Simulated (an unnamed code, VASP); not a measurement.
# PtS2: VASP beside the unnamed code, part 2 of 3

Aim: how closely do two programs agree when they are given the same cell, functional and k mesh? The cell is taken from a series of runs on this material, whose earlier steps may have relaxed, scaled, displaced or heated it; both programs get it as it stands.

VASP 6.6.1 and the unnamed code.

So far: The structure; VASP: zone-centre phonons, PBEsol, pair 1.

## (3) the unnamed code: zone-centre phonons, PBEsol, pair 1

Level of this step: the unnamed code beside VASP: Kohn-Sham DFT, plane waves, PBEsol (unnamed code).

The unnamed code runs on its PAW soft_1 files.

The same cell, functional and mesh now go to the unnamed code, which takes its cutoff from its data sets.

Contents of input.yaml:

```yaml
crystal:
  lattice:
    - [3.6419241458, 0.0, 0.0]
    - [-1.8209620729, 3.0621347853, 0.0]
    - [0.0, 0.0, 29.504]
  atoms:
    - { symbol: Pt, position: [0.0, 0.0, 0.3389370933] }
    - { symbol: S, position: [0.3362619826, 0.6725239653, 0.3791510072] }
    - { symbol: S, position: [0.6637380174, 0.3274760347, 0.2987231794] }
  periodic: [true, true, false]
kpoints:
  mp_grid: { grid: [9, 9, 1] }
hamiltonian:
  xc: pbesol
  pseudopotentials: { kind: paw, paw: { folder: soft_1 }, xc_functional: pbe }
scf:
  occupations: { method: fixed }
output:
  eigenvalues: true
phonons:
  method: dfpt
```

Run with:

```console
> dft run input.yaml --threads 4 --pin off --max-ram 16384MiB --backend cpu --events-out ev --progress --plain --runs-dir out
```

Numbers of over 12 decimals in the logs are rounded to 6 here.

The log of the run:

```text
Warning: crystal.symmetry: narrowed to the stabiliser of the run's FFT grids — unitary ops 4 → 2. A phonons.method: dfpt run fills in the rows of the dynamical matrix that it does not solve by its symmetry operations, which is exact only for operations that map its FFT grids onto themselves: filled in by any other, the frequencies could depend on the order in which like atoms are typed, or, by more than the grids' own error, on where the crystal sits among the grids' points. Excluded: 2 operations. The run can therefore solve more perturbations, solve them on more k-points, or both, and cost more. [rest of the remark cut]
Engine: dft, aarch64-unknown-linux-gnu
Pseudopotentials: kind: paw
Pseudopotential: Pt, paw, valence charge 18, recommended cutoff 420 eV (normal), soft_1/Pt.paw
Pseudopotential: S, paw, valence charge 6, recommended cutoff 420 eV (normal), soft_1/S.paw
Functional definition: PBEsol
  exchange = pbesol_x
  correlation = pbesol_c
Crystal: 3 atoms, lattice volume = 329.030 Å³
Basis set: ecut = 420 eV, 6355 PW (Γ), exchange–correlation on 60×60×400 points (8 copies of the dense FFT grid, shifted against one another)
Bands: 19, of which v1, the nominal top of the filled ones, is band 15 counted from 1 (14 counted from 0)
Symmetry: 4 space group operations
k-points: 25 of 81 (irreducible under 2 space group operations, time reversal used)
Non-local potential: Pt, projectors of the file, l = 0: 3, l = 1: 2, l = 2: 2, l = 3: 1
Non-local potential: S, projectors of the file, l = 0: 2, l = 1: 2, l = 2: 1
PAW form: soft (Blöchl's): semilocal exchange-correlation on the pseudo side does not see the compensation charge
PAW frozen core: Pt, regenerated for the run's functional, and the local potential with it (the file was generated under x = pbe(κ = 0.804, μ = 0.219515), c = pbe(β = 0.066725))
PAW frozen core: S, regenerated for the run's functional, and the local potential with it (the file was generated under x = pbe(κ = 0.804, μ = 0.219515), c = pbe(β = 0.066725))
PAW one-centre angular grid: Pt, 590 points (default); XC on 64 Gauss nodes
PAW one-centre angular grid: S, 110 points (default); XC on 64 Gauss nodes
Initial density: superposition of atomic densities (neutral atoms: chi_scale 0, normalization atom)
Initial wavefunctions: pseudopotential atomic-orbital guess
Functional: x = pbesol(κ = 0.804, μ = 0.123457), c = pbesol(β = 0.046)
SCF iter   1: F=—  HF=-14157.716215 eV  |F-HF|=—  |Δ(HF+E_count)|=         —  Δρ=4.16e-2  dr2=6.82e0  ethr=3.10e-3  ⟨swp⟩=7.8  Hψ=3114  notcnv=0  defer=49
preconditioner: auto → none  [insulator: Δε(μ)=1.728 eV  Ē_g=9.290 eV  n_scr=16 (ndim 8)  ℏωp=9.6 eV  f_vac=0.788  ε∞_Penn≈2.1]
SCF iter   2: F=—  HF=-14158.711269 eV  |F-HF|=—  |Δ(HF+E_count)|=   9.95e-1  Δρ=4.16e-2  dr2=1.13e1  ethr=3.10e-3  ⟨swp⟩=5.5  Hψ=1849  notcnv=0  defer=50
SCF iter   3: F=—  HF=-14156.456873 eV  |F-HF|=—  |Δ(HF+E_count)|=    2.25e0  Δρ=1.17e-2  dr2=4.89e-1  ethr=3.10e-3  ⟨swp⟩=4.8  Hψ=1591  notcnv=0  defer=50
SCF iter   4: F=—  HF=-14156.364726 eV  |F-HF|=—  |Δ(HF+E_count)|=   9.21e-2  Δρ=3.00e-3  dr2=3.93e-2  ethr=1.63e-3  ⟨swp⟩=3.8  Hψ=1172  notcnv=0  defer=50
SCF iter   5: F=—  HF=-14156.355624 eV  |F-HF|=—  |Δ(HF+E_count)|=   9.10e-3  Δρ=7.80e-4  dr2=2.91e-3  ethr=1.31e-4  ⟨swp⟩=3.7  Hψ=1112  notcnv=0  defer=50
SCF iter   6: F=—  HF=-14156.355021 eV  |F-HF|=—  |Δ(HF+E_count)|=   6.03e-4  Δρ=9.19e-5  dr2=9.79e-5  ethr=9.71e-6  ⟨swp⟩=3.5  Hψ=1100  notcnv=0  defer=50
SCF iter   7: F=—  HF=-14156.355003 eV  |F-HF|=—  |Δ(HF+E_count)|=   1.85e-5  Δρ=2.99e-5  dr2=1.00e-6  ethr=3.26e-7  ⟨swp⟩=3.4  Hψ=1111  notcnv=0  defer=50
SCF iter   8: F=—  HF=-14156.354970 eV  |F-HF|=—  |Δ(HF+E_count)|=   3.31e-5  Δρ=6.37e-6  dr2=1.84e-7  ethr=3.34e-9  ⟨swp⟩=3.7  Hψ=1227  notcnv=0  defer=50
SCF iter   9: F=—  HF=-14156.354970 eV  |F-HF|=—  |Δ(HF+E_count)|=   1.39e-8  Δρ=2.15e-6  dr2=2.89e-8  ethr=6.15e-10  ⟨swp⟩=2.5  Hψ=769  notcnv=0  defer=50
SCF iter  10: F=—  HF=-14156.354970 eV  |F-HF|=—  |Δ(HF+E_count)|=   3.34e-9  Δρ=7.00e-7  dr2=2.79e-9  ethr=9.63e-11  ⟨swp⟩=2.5  Hψ=770  notcnv=0  defer=50
SCF iter  11: F=-14156.354970 eV  HF=-14156.354970 eV  |F-HF|=2.18e-11  |Δ(HF+E_count)|=  6.73e-11  Δρ=1.08e-7  dr2=1.99e-11  ethr=1.00e-12  ⟨swp⟩=26.1  Hψ=6871  notcnv=0
SCF 1 converged in 11 iterations: F = -14156.354970 eV  dr2 = 1.99e-11
  greatest PAW one-centre occupation: 1.000 electrons in one spin orbital (limit 2), on the Pt atom at site 0 (counted from 0), in its partial waves of l = 0
DFPT response loops at Γ: preconditioner auto → none (the input reference at scf.mixing.eps_inf says where Resta's filter doesn't serve); β = 0.50; Broyden in place of MSR1
SCF converged after 11 iterations
Free energy (F): -14156.354970 eV
Harris-Foulkes:  -14156.354970 eV  (|F-HF|=2.18e-11)
Internal energy: -14156.354970 eV  (E = F + TS)
E sigma→0 (E₀):  -14156.354970 eV
Fermi energy:    -6.331950 eV
--- Per-component energies (eV) ---
  E_band       = -810.260680
  E_kinetic    = 804.786815
  E_local      = -48691.664907  (includes V_loc(G=0)·N_el)
  E_nonlocal   = 275.493710
  E_hartree    = 23787.389418
  E_xc         = -405.920336
  E_vxc        = -434.579684  (∫ρ·V_xc dr)
  E_paw        = -10529.926843  (= ΣΔE_a)
  E_vpaw       = -339.076466  (= ΣTr[D̂ρ^β])
  E_aug_tail   = 0.001126  (compensation charges beyond the density's cutoff)
  E_ewald      = 20603.075118
  E_core_change = 0.410930  (= ΣΔE_core)
  E_smearing   = -0.000000  (= −TS)
  E_closure    = 0.000000  (closes the sum)
  Σ components = -14156.354970   (vs F -14156.354970, Δ=0.00e0)
--- Band table (eV; the first three rows and the last of 25) ---
  k-point 0: bands = [... 11 lower, -7.0754, -7.0248, -6.8249, -6.6140, -3.1167, -3.1029, -0.9074, -0.6869]
  k-point 1: bands = [... 11 lower, -7.7200, -6.7602, -6.7563, -6.3682, -3.8103, -3.3173, -0.5370, -0.2749]
  k-point 2: bands = [... 11 lower, -8.3010, -6.8660, -6.6256, -6.3320, -4.6079, -3.5673, -0.1540, 0.2698]
  k-point 24: bands = [... 11 lower, -8.6786, -7.8288, -7.5380, -6.4940, -4.3772, -4.0109, 0.5252, 1.0396]
--- Phonons (Γ-DFPT): 9 representative perturbations + reference, on 25 of 81 k-points (Σ response iterations 45) ---
  ASR residual: 3.673e-4 → 0.000e0 eV/Å²; symmetrization residual: 8.739e-6 eV/Å²
  The last average, over the group as it would stand without the narrowing to the FFT grids, took up to 2.513e-6 eV/Å² of the zone centre's force constants
  ASR residual per site (eV/Å²): 3.67e-4 1.14e-5 1.69e-5
  Γ frequencies (cm⁻¹): 0.00 0.00 0.00 292.23 300.40 302.54 313.32 324.90 328.19
  non-analytic LO–TO correction: not included (Born effective charges unavailable; polar crystals: no LO–TO splitting at Γ)
```

The job ended after 48 s (4 threads of Arm Neoverse V2, shared host; peak memory 1.1 GiB).

The column dr2 measures how far the density is from self-consistency, as an energy; F and HF (Harris–Foulkes) agree once it is small.

## (4) Side by side

Known differences besides the potentials themselves: fixed occupations in the unnamed code, narrow Gaussian smearing in VASP; the unnamed code cuts the interaction across the vacuum, VASP repeats the sheet without a dipole correction; the data sets hold 30 valence electrons in the unnamed code (on its PAW soft_1 files) and 22 in VASP; the cutoff is 420 eV in the unnamed code and 500 eV in VASP; the unnamed code makes its cores anew for this functional, VASP keeps those of its PBE data sets. Total energies have different zeros and are not compared.

Both answers:

```csv
quantity,unnamed code,VASP,difference
optical mode 1 (cm⁻¹),292.2,291.6,+0.23 %
optical mode 2 (cm⁻¹),300.4,299.7,+0.22 %
optical mode 3 (cm⁻¹),302.5,302.7,-0.04 %
optical mode 4 (cm⁻¹),313.3,313.5,-0.07 %
optical mode 5 (cm⁻¹),324.9,325.6,-0.21 %
optical mode 6 (cm⁻¹),328.2,328.3,-0.04 %
```

Modes are paired by rising frequency, not by their patterns, so a pair may set unlike modes beside each other; they are those without the splitting of longitudinal modes. Where the cell holds vacuum, a pressure given here is an average over it and none of the material.

## (5) VASP: zone-centre phonons, PBEsol, pair 2

Second derivatives magnify differences that forces hide, and they need a tight electronic threshold.

Contents of INCAR:

```
SYSTEM = PtS2
PREC = Accurate
ENCUT = 500
EDIFF = 1E-08
NELM = 120
ISMEAR = 0
SIGMA = 0.01
LREAL = .FALSE.
ALGO = Normal
GGA = PS
NBANDS = 17
LASPH = .TRUE.
LORBIT = 11
LWAVE = .FALSE.
LCHARG = .FALSE.
ISIF = 2
IBRION = 8
GGA_COMPAT = .FALSE.
EFERMI = MIDGAP
NELMDL = -8
KPAR = 2
```

Contents of POSCAR:

```
PtS2
1.0
    3.5358486852      0.0000000000      0.0000000000
   -1.7679243426      3.1539988289      0.0000000000
    0.0000000000      0.0000000000     29.5040000000
Pt S
1 2
Direct
    0.0000000000      0.0000000000      0.3389370933
    0.3305307624      0.6610615248      0.3791504841
    0.6694692376      0.3389384752      0.2987237025
```

Contents of KPOINTS:

```
Automatic mesh
0
Gamma
9 9 1
0 0 0
```

The projector-augmented-wave data sets are Pt and S (PBE family, release 64).

Run with:

```console
> mpirun -np 2 vasp_std
```

The log of the run:

```text
[banner, memory and clock lines left out]
running    2 mpi-ranks, on    1 nodes
[...]
[... a notice as in an earlier step ...]

 LDA part: xc-table for (Slater+PW92), standard interpolation
 POSCAR, INCAR and KPOINTS ok, starting setup
[...]
entering main loop
       N       E                     dE             d eps       ncg     rms          rms(c)
DAV:   1     0.176311488672E+03    0.17631E+03   -0.69599E+03   850   0.890E+02
DAV:   2     0.244233452457E+01   -0.17387E+03   -0.16507E+03  1387   0.166E+02
DAV:   3    -0.179401382024E+02   -0.20382E+02   -0.20265E+02  1127   0.722E+01
DAV:   4    -0.182960321351E+02   -0.35589E+00   -0.35530E+00  1174   0.115E+01
[...]
DAV:  32    -0.169103976179E+02   -0.50278E-07   -0.37052E-10   948   0.950E-05    0.104E-04
DAV:  33    -0.169103976324E+02   -0.14463E-07    0.56412E-11   955   0.548E-05    0.909E-06
DAV:  34    -0.169103976416E+02   -0.92632E-08    0.17409E-10   910   0.291E-05
   1 F= -.16910398E+02 E0= -.16910398E+02  d E =0.000000E+00
[...]
RMM:  18    -0.978648896450E-01   -0.63253E-09   -0.72181E-07  1551   0.216E-04    0.221E-07
RMM:  19    -0.978648892573E-01    0.38778E-09   -0.71507E-07  1498   0.216E-04    0.119E-07
RMM:  20    -0.978648889059E-01    0.35134E-09   -0.72144E-07  1522   0.216E-04    0.954E-08
 first order change of Fermi-energy  -0.32203E+00
 force on displaced ion       2 direction 2 :  -0.000  -9.087   0.112
 Linear response progress:
  Degree of freedom:   6/  6
       N       E                     dE             d eps       ncg     rms          rms(c)
RMM:   1    -0.143802445581E+00   -0.14380E+00   -0.28056E-03  2015   0.198E+00
RMM:   2    -0.140666297442E+00    0.31361E-02   -0.26831E-03  1403   0.331E-01    0.243E-01
RMM:   3    -0.140434174069E+00    0.23212E-03   -0.28078E-04  1468   0.878E-02    0.147E-01
RMM:   4    -0.140358503041E+00    0.75671E-04   -0.11121E-04  1519   0.642E-02    0.286E-02
[...]
RMM:  21    -0.140425042916E+00   -0.41799E-08    0.23887E-06  1623   0.239E-04    0.383E-07
RMM:  22    -0.140425044219E+00   -0.13032E-08    0.23974E-06  1621   0.238E-04    0.227E-07
RMM:  23    -0.140425043446E+00    0.77387E-09    0.23968E-06  1549   0.238E-04    0.988E-08
 first order change of Fermi-energy  -0.65492E+00
 force on displaced ion       2 direction 3 :  -0.000   0.110 -11.038
 Linear response finished
```

From OUTCAR (step 5):

```text
  Total       -0.5992585     -1.9583722     -0.0751121      0.0000000     -0.0004217      0.0000000
  in kB       -2.9180228     -9.5360763     -0.3657500      0.0000000     -0.0020535      0.0000000
  external PRESSURE =      -4.2732830 kB  Pullay stress =       0.0000000 kB

 POSITION                                       TOTAL-FORCE (eV/Angst)
 -----------------------------------------------------------------------------------
      0.00000      0.00000     10.00000         0.000000      0.000000      0.000000
      0.00000      2.08499     11.18646         0.000000     -0.000159     -0.019621
      1.76792      1.06901      8.81354         0.000000      0.000159      0.019621
 -----------------------------------------------------------------------------------
    total drift:                               -0.000000      0.000001      0.000006

[... 1 part as in an earlier step ...]

[... 1 further part left out ...]
```

## (6) the unnamed code: zone-centre phonons, PBEsol, pair 2

The same cell, functional and mesh now go to the unnamed code, which takes its cutoff from its data sets.

The cell is taken from a series of runs on this material, whose earlier steps may have relaxed, scaled, displaced or heated it; both programs get it as it stands.

input.yaml, the sections that differ from step 3:

```yaml
crystal:
  lattice:
    - [3.5358486852, 0.0, 0.0]
    - [-1.7679243426, 3.1539988289, 0.0]
    - [0.0, 0.0, 29.504]
  atoms:
    - { symbol: Pt, position: [0.0, 0.0, 0.3389370933] }
    - { symbol: S, position: [0.3305307624, 0.6610615248, 0.3791504841] }
    - { symbol: S, position: [0.6694692376, 0.3389384752, 0.2987237025] }
  periodic: [true, true, false]
# kpoints, hamiltonian, scf, output, phonons: as in step 3
```

Run with:

```console
> dft run input.yaml --threads 4 --pin off --max-ram 16384MiB --backend cpu --events-out ev --progress --plain --runs-dir out
```

The log of the run:

```text
[...]
Crystal: 3 atoms, lattice volume = 329.030 Å³
Basis set: ecut = 420 eV, 6369 PW (Γ), exchange–correlation on 60×60×400 points (8 copies of the dense FFT grid, shifted against one another)
Bands: 19, of which v1, the nominal top of the filled ones, is band 15 counted from 1 (14 counted from 0)
Symmetry: 4 space group operations
[...]
k-point 2: bands = [... 11 lower, -8.4129, -6.7143, -6.5990, -6.5154, -4.6654, -3.5367, -0.0828, 0.2331]
  k-point 24: bands = [... 11 lower, -8.4418, -7.9855, -7.5315, -6.4493, -4.4586, -3.7924, 0.2188, 1.0250]
[...]
ASR residual: 3.748e-4 → 0.000e0 eV/Å²; symmetrization residual: 8.035e-6 eV/Å²
[...]
ASR residual per site (eV/Å²): 3.75e-4 4.90e-5 4.20e-5
  Γ frequencies (cm⁻¹): 0.00 0.00 0.00 292.54 300.15 302.50 313.62 324.66 328.16
[...]
[key lines of the parts left out:]
SCF converged after 11 iterations
Free energy (F): -14156.354963 eV
Fermi energy:    -6.354160 eV
```

Elapsed: 49 s, on 4 threads of Arm Neoverse V2, shared host; peak memory 1.1 GiB.

## (7) Side by side

What differs besides the data sets and the points named for the pairs above, as far as they apply: the data sets hold 30 valence electrons in the unnamed code (on its PAW soft_1 files) and 22 in VASP. Total energies have different zeros and are not compared.

The two programs side by side:

```csv
quantity,unnamed code,VASP,difference
optical mode 1 (cm⁻¹),292.5,291.7,+0.31 %
optical mode 2 (cm⁻¹),300.1,299.4,+0.24 %
optical mode 3 (cm⁻¹),302.5,302.7,-0.06 %
optical mode 4 (cm⁻¹),313.6,313.8,-0.04 %
optical mode 5 (cm⁻¹),324.7,325.3,-0.21 %
optical mode 6 (cm⁻¹),328.2,328.2,+0.00 %
```

Modes are paired by rising frequency, not by their patterns, so a pair may set unlike modes beside each other; they are those without the splitting of longitudinal modes. Where the cell holds vacuum, a pressure given here is an average over it and none of the material.

(Part 2 of 3 ends here.)

[Lines on the potential files, build, host, timing and source positions are cut from VASP's logs without a mark.]

[Logs are printed without paths, hosts, clocks, repeated set-up lines and the standing remarks that a program may print on its own settings, such as how far it seeks lower states.]

[Hosts, paths, dates, database ids (printed as entryN), source tags and the programs' standing remarks are cut or masked in the printed files.]

[VASP runs that did not converge can be left out without a line of their own.]
